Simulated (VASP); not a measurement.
```yaml
crystal:
  lattice:
    - [1.78764, -3.09628, 0.00000]
    - [1.78764, 3.09628, 0.00000]
    - [0.00000, 0.00000, 5.58190]
  atoms:
    - { symbol: Tb, position: [0.33333, 0.66667, 0.25000] }
    - { symbol: Tb, position: [0.66667, 0.33333, 0.75000] }
```

All values below come from AM05 GGA, VASP's PBE PAW potentials (set 64) (plane waves; VASP). Settings: 520 eV cut-off, 13×13×8 Γ-centred mesh, tetrahedra with Blöchl corrections, potentials Tb_3.

The 4f electrons are frozen in the core of the lanthanide potential, so the 4f levels and their magnetism are missing. Only 13 bands were computed, so part of the empty states well above the Fermi level is missing too, and the fall of the density of states to zero near 3 eV is where the bands run out, not a real band edge.

Q: Tabulate the total density of states (states/eV per cell) against energy (eV; zero at the valence-band maximum or, without a gap, the Fermi level).

A: 
(E (eV), DOS (states/eV)): (-9.94, 0.00); (-9.75, 0.00); (-9.56, 0.00); (-9.46, 0.00); (-9.27, 0.00); (-9.08, 0.00); (-8.89, 0.00); (-8.79, 0.00); (-8.60, 0.00); (-8.41, 0.00); (-8.22, 0.00); (-8.12, 0.00); (-7.93, 0.00); (-7.74, 0.00); (-7.55, 0.00); (-7.36, 0.00); (-7.26, 0.00); (-7.07, 0.00); (-6.88, 0.00); (-6.69, 0.00); (-6.59, 0.00); (-6.40, 0.00); (-6.21, 0.00); (-6.02, 0.00); (-5.83, 0.00); (-5.74, 0.00); (-5.54, 0.00); (-5.35, 0.00); (-5.16, 0.00); (-5.07, 0.00); (-4.88, 0.06); (-4.68, 0.11); (-4.49, 0.16); (-4.40, 0.17); (-4.21, 0.21); (-4.01, 0.25); (-3.82, 0.29); (-3.63, 0.33); (-3.54, 0.35); (-3.35, 0.40); (-3.15, 0.45); (-2.96, 0.53); (-2.87, 0.57); (-2.68, 0.66); (-2.49, 0.82); (-2.29, 1.10); (-2.10, 1.93); (-2.01, 1.94); (-1.82, 1.79); (-1.63, 1.77); (-1.44, 2.27); (-1.34, 2.29); (-1.15, 2.31); (-0.96, 2.53); (-0.77, 1.67); (-0.67, 1.53); (-0.48, 2.04); (-0.29, 2.93); (-0.10, 3.35); (0.09, 4.66); (0.19, 4.61); (0.38, 1.37); (0.57, 1.09); (0.76, 1.50); (0.86, 1.68); (1.05, 3.39); (1.24, 4.10); (1.43, 4.09); (1.62, 3.92); (1.72, 4.31); (1.91, 3.00); (2.10, 3.98); (2.29, 2.86); (2.39, 2.25); (2.58, 1.18); (2.77, 0.59); (2.96, 0.23); (3.06, 0.06); (3.25, 0.00); (3.44, 0.00)
Within 2 eV below the Fermi level the largest weight inside VASP's projection spheres is Tb d, then Tb p.

The compound is Tb in the hcp structure. It was relaxed first.
